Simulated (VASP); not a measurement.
# NbTe (P1) in VASP: convergence with PREC

Aim: find how far PREC must go before the results for NbTe settle, at PBE. This setting moves, with any that are tied to it; all else stays.

All numbers are computed with VASP 6.6.1; they aren't measurements. Logs are shortened: lines on timing, memory, paths and dates and some standing lists are left out, and cuts for length are marked.

## (1) The cell of the first run

The typed cell holds 2 atoms: a = 3.426 Å, b = 3.426 Å, c = 3.426 Å, α = 90.00°, β = 90.00°, γ = 90.00°.

The cell was built by a generator and needn't be a form met in nature.

The cell isn't the ideal one: atoms moved at random, drawn with an rms of 0.02 Å.

## (2) With PREC Low

File INCAR:

```
PREC = Low ; ENCUT = 500
EDIFF = 1E-7 ; ISMEAR = 0
SIGMA = 0.02 ; LREAL = F
LASPH = T ; NELM = 100
ALGO = Fast ; ISIF = 2
LWAVE = F ; LCHARG = F
GGA = PE ; NBANDS = 16
```

File KPOINTS:

```
Automatic mesh
0
Gamma
  6 6 6
```

File POSCAR:

```
NbTe
1.0
    3.4257000000      0.0000000000      0.0000000000
    0.0000000000      3.4257000000      0.0000000000
    0.0000000000      0.0000000000      3.4257000000
Nb Te
1 1
Direct
    0.5000030000      0.5022340000      0.5023830000
   -0.0033900000     -0.0037380000     -0.0038680000
```

Potentials or basis: VASP PAW PBE potentials, release 64 (Nb_pv, Te).

Launch:

```
cat potpaw_PBE.64/Nb_pv/POTCAR potpaw_PBE.64/Te/POTCAR > POTCAR
mpirun -np 1 vasp_std > vasp.out
```

Run time: 41 s. Hardware: 1 thread of Intel Xeon Platinum 8259CL at 2.50GHz (Skylake/Cascade Lake), shared host; peak memory 0.16 GiB.

What came out:

- Free energy: -13.3211 eV
- Pressure: 1.0 GPa
- Largest force: 0.119 eV/Å
- Band gap on the k mesh: none (metal or under the smearing width)

## (3) With PREC Medium

Changes to INCAR since step 2:

```diff
@@ -1,2 +1,2 @@
-PREC = Low ; ENCUT = 500
+PREC = Medium ; ENCUT = 500
 EDIFF = 1E-7 ; ISMEAR = 0
```

KPOINTS is that of step 2.

POSCAR is that of step 2.

Potentials or basis: VASP PAW PBE potentials, release 64 (Nb_pv, Te).

Launch:

```
cat potpaw_PBE.64/Nb_pv/POTCAR potpaw_PBE.64/Te/POTCAR > POTCAR
mpirun -np 1 vasp_std > vasp.out
```

It took 41 s on 1 thread of Intel Xeon Platinum 8259CL at 2.50GHz (Skylake/Cascade Lake), shared host; peak memory 0.16 GiB.

Results:

- Free energy: -13.3209 eV
- Pressure: 1.0 GPa
- Largest force: 0.118 eV/Å
- Band gap on the k mesh: none (metal or under the smearing width)

## (4) With PREC Single

Changes to INCAR since step 3:

```diff
@@ -1,2 +1,2 @@
-PREC = Medium ; ENCUT = 500
+PREC = Single ; ENCUT = 500
 EDIFF = 1E-7 ; ISMEAR = 0
```

KPOINTS is that of step 3.

POSCAR is that of step 3.

Launch:

```
cat potpaw_PBE.64/Nb_pv/POTCAR potpaw_PBE.64/Te/POTCAR > POTCAR
mpirun -np 1 vasp_std > vasp.out
```

Run time: 90 s. Hardware: 1 thread of Intel Xeon Platinum 8259CL at 2.50GHz (Skylake/Cascade Lake), shared host; peak memory 0.17 GiB.

Results:

```
Free energy            : -13.3207 eV
Pressure               : 1.0 GPa
Largest force          : 0.118 eV/Å
Band gap on the k mesh : none (metal or under the smearing width)
```

## (5) With PREC Normal

Changes to INCAR since step 4:

```diff
@@ -1,2 +1,2 @@
-PREC = Single ; ENCUT = 500
+PREC = Normal ; ENCUT = 500
 EDIFF = 1E-7 ; ISMEAR = 0
```

KPOINTS is that of step 4.

POSCAR is that of step 4.

Launch:

```
cat potpaw_PBE.64/Nb_pv/POTCAR potpaw_PBE.64/Te/POTCAR > POTCAR
mpirun -np 1 vasp_std > vasp.out
```

It took 38 s on 1 thread of Intel Xeon Platinum 8259CL at 2.50GHz (Skylake/Cascade Lake), shared host; peak memory 0.18 GiB.

What came out:

| Property | Result |
| --- | --- |
| Free energy | -13.3208 eV |
| Pressure | 1.0 GPa |
| Largest force | 0.118 eV/Å |
| Band gap on the k mesh | none (metal or under the smearing width) |

## (6) With PREC High

Changes to INCAR since step 5:

```diff
@@ -1,2 +1,2 @@
-PREC = Normal ; ENCUT = 500
+PREC = High ; ENCUT = 500
 EDIFF = 1E-7 ; ISMEAR = 0
```

KPOINTS is that of step 5.

POSCAR is that of step 5.

Potentials or basis: VASP PAW PBE potentials, release 64 (Nb_pv, Te).

Launch:

```
cat potpaw_PBE.64/Nb_pv/POTCAR potpaw_PBE.64/Te/POTCAR > POTCAR
mpirun -np 1 vasp_std > vasp.out
```

Wall time 92 s (1 thread of Intel Xeon Platinum 8259CL at 2.50GHz (Skylake/Cascade Lake), shared host); peak memory 0.17 GiB.

What came out:

| Item | Value |
| --- | --- |
| Free energy | -13.3207 eV |
| Pressure | 1.0 GPa |
| Largest force | 0.118 eV/Å |
| Band gap on the k mesh | none (metal or under the smearing width) |

## (7) With PREC Accurate

Changes to INCAR since step 6:

```diff
@@ -1,2 +1,2 @@
-PREC = High ; ENCUT = 500
+PREC = Accurate ; ENCUT = 500
 EDIFF = 1E-7 ; ISMEAR = 0
```

KPOINTS is that of step 6.

POSCAR is that of step 6.

Potentials or basis: VASP PAW PBE potentials, release 64 (Nb_pv, Te).

Launch:

```
cat potpaw_PBE.64/Nb_pv/POTCAR potpaw_PBE.64/Te/POTCAR > POTCAR
mpirun -np 1 vasp_std > vasp.out
```

OUTCAR:

```text
PREC = Accurate
   ENCUT = 500
   EDIFF = 1E-7
   ISMEAR = 0
   LREAL = F
   LASPH = T
   NELM = 100
   ISIF = 2
   GGA = PE

 ion  position               nearest neighbor table
   1  0.500  0.502  0.502-   2 2.94   2 2.95   2 2.96   2 2.96   2 2.97   2 2.97   2 2.98   2 3.00

   2  0.997  0.996  0.996-   1 2.94   1 2.95   1 2.96   1 2.96   1 2.97   1 2.97   1 2.98   1 3.00

  LATTYP: Found a simple cubic cell.
 ALAT       =     3.4257000000

  Lattice vectors:

 A1 = (   3.4257000000,   0.0000000000,   0.0000000000)
 A2 = (   0.0000000000,   3.4257000000,   0.0000000000)
 A3 = (   0.0000000000,   0.0000000000,   3.4257000000)

Analysis of symmetry for initial positions (statically):
=====================================================================
 Subroutine PRICEL returns:
 Original cell was already a primitive cell.

 Routine SETGRP: Setting up the symmetry group for a
 simple cubic supercell.

 Subroutine GETGRP returns: Found  1 space group operations
 (whereof  1 operations were pure point group operations)
 out of a pool of 48 trial point group operations.

The static configuration has the point symmetry C_1 .

Analysis of symmetry for dynamics (positions and initial velocities):
=====================================================================
 Subroutine PRICEL returns:
 Original cell was already a primitive cell.

 Routine SETGRP: Setting up the symmetry group for a
 simple cubic supercell.

 Subroutine GETGRP returns: Found  1 space group operations
 (whereof  1 operations were pure point group operations)
 out of a pool of 48 trial point group operations.

The dynamic configuration has the point symmetry C_1 .

 Subroutine INISYM returns: Found  1 space group operations
 (whereof  1 operations are pure point group operations),
 and found     1 'primitive' translations

----------------------------------------------------------------------------------------

                                     Primitive cell

  volume of cell :      40.2020

  direct lattice vectors                    reciprocal lattice vectors
     3.425700000  0.000000000  0.000000000     0.291911142  0.000000000  0.000000000
     0.000000000  3.425700000  0.000000000     0.000000000  0.291911142  0.000000000
     0.000000000  0.000000000  3.425700000     0.000000000  0.000000000  0.291911142

  length of vectors
     3.425700000  3.425700000  3.425700000     0.291911142  0.291911142  0.291911142

[... 68 lines left out ...]
   NGX,Y,Z   is equivalent  to a cutoff of  13.59, 13.59, 13.59 a.u.
   NGXF,Y,Z  is equivalent  to a cutoff of  27.18, 27.18, 27.18 a.u.
 SYSTEM =  unknown system
   PREC   = accura    normal or accurate (medium, high low for compatibility)
   ISTART =      0    job   : 0-new  1-cont  2-samecut
   ICHARG =      2    charge: 1-file 2-atom 10-const
   ISPIN  =      1    spin polarized calculation?
   LNONCOLLINEAR =      F non collinear calculations
   LSORBIT =      F    spin-orbit coupling
   LASPH  =      T    aspherical Exc in radial PAW
   ENCUT  =  500.0 eV  36.75 Ry    6.06 a.u.   6.25  6.25  6.25*2*pi/ulx,y,z
   NELM   =    100;   NELMIN=  2; NELMDL= -5     # of ELM steps
   EDIFF  = 0.1E-06   stopping-criterion for ELM
   LREAL  =      F    real-space projection
   EDIFFG = 0.1E-05   stopping-criterion for IOM
   NSW    =      0    number of steps for IOM
   IBRION =     -1    ionic relax: 0-MD 1-quasi-New 2-CG
   NFREE  =      0    steps in history (QN), initial steepest desc. (CG)
   ISIF   =      2    stress and relaxation
   ISYM   =      2    0-nonsym 1-usesym 2-fastsym
   POTIM  = 0.5000    time-step for ionic-motion
   TEBEG  =    0.0;   TEEND  =   0.0 temperature during run
   PSTRESS=    0.0 pullay stress
   NELECT =      17.0000    total number of electrons
   NUPDOWN=      -1.0000    fix difference up-down
   EMIN   =  10.00;   EMAX   =-10.00  energy-range for DOS
   EFERMI =   0.00;   METHOD = LEGACY
   ISMEAR =     0;   SIGMA  =   0.02  broadening in eV -4-tet -1-fermi 0-gaus
   EFERMI_NEDOS =   21; number of points for ismear=-14 and -15
   IALGO  =     68    algorithm
   IMIX   =      4    mixing-type and parameters
     AMIX     =   0.40;   BMIX     =  1.00
     AMIX_MAG =   1.60;   BMIX_MAG =  1.00
  volume/ion in A,a.u.               =      20.10       135.65
  Fermi-wavevector in a.u.,A,eV,Ry     =   1.228783  2.322063 20.543536  1.509907
  Thomas-Fermi vector in A             =   2.363695
   LORBIT       =      0    0 simple, 1 ext, 2 COOP (PROOUT), +10 PAW based schemes
   GGA     = PE    functional components
   LHFCALC =     F    Hartree Fock is set to
   AEXX    =    0.0000 exact exchange contribution
   IVDW    =     0    specifies the selected vdW correction
   LEPSILON=     F    determine dielectric tensor
   LRPA    =     F    only Hartree local field effects (RPA)
 non-spin polarized calculation
 RMM-DIIS sequential band-by-band and
 Gauss-broadening in eV      SIGMA  =   0.02
  energy-cutoff  :      500.00
  volume of cell :       40.20
 maximum number of plane-waves:      1064
 NGX is ok and might be reduce to    28
   NGX = 13   NGY = 13   NGZ = 13

 number of electron      16.9999998 magnetization

 Free energy of the ion-electron system (eV)
  ---------------------------------------------------
  ext. energy  EPLUGINS =         0.00000000
  ---------------------------------------------------
  free energy    TOTEN  =       -13.32075145 eV

  energy without entropy =      -13.31793240  energy(sigma->0) =      -13.31934193

 E-fermi :   9.1859     XC(G=0): -11.7793

 val. band max:        9.1825122836   @ k =   0.3333   0.3333   0.0000
 cond. band min:       9.1881319401   @ k =   0.0000   0.3333   0.5000
 fundamental gap:      0.0056196565
 Fermi energy:         9.1858814354

 k-point     1 :       0.0000    0.0000    0.0000
  band No.  band energies     occupation
      1     -22.0733      2.00000
      2     -22.0731      2.00000
      3     -22.0727      2.00000
      4      -5.1465      2.00000
      5       6.5800      2.00000
      6       6.5835      2.00000
[... 433 lines left out ...]
      3     -22.0533      2.00000
      4      -3.7782      2.00000
      5       2.9037      2.00000
      6       5.5263      2.00000
[... 8 lines left out ...]
     15      17.3344      0.00000
     16      18.5950      0.00000

 [... further k-points ...]
[... 5 lines left out ...]
  --------------------------------------------------------------------------------------
  -------------------------------------------------------------------------------------
  Total        0.2516046      0.2437165      0.2426045      0.0079604      0.0147039      0.0083356
  in kB       10.0272351      9.7128684      9.6685510      0.3172483      0.5859975      0.3321995
  external PRESSURE =       9.8028848 kB  Pullay stress =       0.0000000 kB

 VOLUME and BASIS-vectors are now :
 -----------------------------------------------------------------------------
  energy-cutoff  :      500.00
  volume of cell :       40.20
      direct lattice vectors                 reciprocal lattice vectors
     3.425700000  0.000000000  0.000000000     0.291911142  0.000000000  0.000000000
     0.000000000  3.425700000  0.000000000     0.000000000  0.291911142  0.000000000
     0.000000000  0.000000000  3.425700000     0.000000000  0.000000000  0.291911142

 POSITION                                       TOTAL-FORCE (eV/Angst)
 -----------------------------------------------------------------------------------
      1.71286      1.72050      1.72101        -0.043191     -0.075918     -0.079450
      3.41409      3.41289      3.41245         0.043191      0.075918      0.079450
 -----------------------------------------------------------------------------------
    total drift:                                0.000023      0.000084      0.000090

  FREE ENERGIE OF THE ION-ELECTRON SYSTEM (eV)
  ---------------------------------------------------
  free  energy   TOTEN  =       -13.3207514542 eV

  energy  without entropy=      -13.3179324017  energy(sigma->0) =      -13.31934193
```

OSZICAR:

```text
N       E                     dE             d eps       ncg     rms          rms(c)
DAV:   1     0.111939650893E+03    0.11194E+03   -0.73953E+03  3632   0.946E+02
DAV:   2    -0.874103206977E+01   -0.12068E+03   -0.11257E+03  4048   0.313E+02
DAV:   3    -0.136679927763E+02   -0.49270E+01   -0.46563E+01  4848   0.556E+01
DAV:   4    -0.138015978761E+02   -0.13361E+00   -0.13350E+00  4088   0.880E+00
DAV:   5    -0.138077124230E+02   -0.61145E-02   -0.61144E-02  5288   0.208E+00    0.155E+01
RMM:   6    -0.133635060541E+02    0.44421E+00   -0.71448E-01  4970   0.701E+00    0.630E+00
RMM:   7    -0.133258425610E+02    0.37663E-01   -0.95842E-02  4514   0.232E+00    0.287E+00
RMM:   8    -0.133209274372E+02    0.49151E-02   -0.31712E-02  5068   0.135E+00    0.358E-01
RMM:   9    -0.133207281081E+02    0.19933E-03   -0.31105E-03  5201   0.637E-01    0.175E-01
RMM:  10    -0.133207760795E+02   -0.47971E-04   -0.59705E-04  5346   0.198E-01    0.925E-02
RMM:  11    -0.133207526977E+02    0.23382E-04   -0.14097E-04  5381   0.106E-01    0.401E-02
RMM:  12    -0.133207505792E+02    0.21185E-05   -0.28467E-05  5346   0.534E-02    0.207E-02
RMM:  13    -0.133207531698E+02   -0.25906E-05   -0.79331E-06  5409   0.278E-02    0.212E-02
RMM:  14    -0.133207529954E+02    0.17437E-06   -0.15837E-06  4917   0.107E-02    0.173E-02
RMM:  15    -0.133207525612E+02    0.43426E-06   -0.26956E-07  3528   0.790E-03    0.139E-02
RMM:  16    -0.133207517289E+02    0.83232E-06   -0.96987E-08  2774   0.394E-03    0.452E-03
RMM:  17    -0.133207514156E+02    0.31323E-06   -0.48908E-08  2482   0.257E-03    0.104E-03
RMM:  18    -0.133207514542E+02   -0.38561E-07   -0.17062E-08  2405   0.215E-03
   1 F= -.13320751E+02 E0= -.13319342E+02  d E =-.281905E-02
```

Wall time 91 s (1 thread of Intel Xeon Platinum 8259CL at 2.50GHz (Skylake/Cascade Lake), shared host); peak memory 0.21 GiB.

Results:

| Item | Value |
| --- | --- |
| Free energy | -13.3208 eV |
| Pressure | 1.0 GPa |
| Largest force | 0.118 eV/Å |
| Band gap on the k mesh | none (metal or under the smearing width) |

## (8) Summary

```csv
PREC,"energy less the tightest run, at zero smearing (meV/atom)",SCF cycles,CPU time (s),peak memory (GiB)
Low,-0.17,18,40,0.16
Medium,-0.06,18,40,0.16
Single,0.01,18,89,0.17
Normal,0.00,18,37,0.18
High,0.01,18,91,0.17
Accurate,0.00,18,91,0.21
```

Against the tightest run, the energy stays within 1 meV/atom from Low on. The tightest run that finished is the yardstick and may itself not be fully converged.
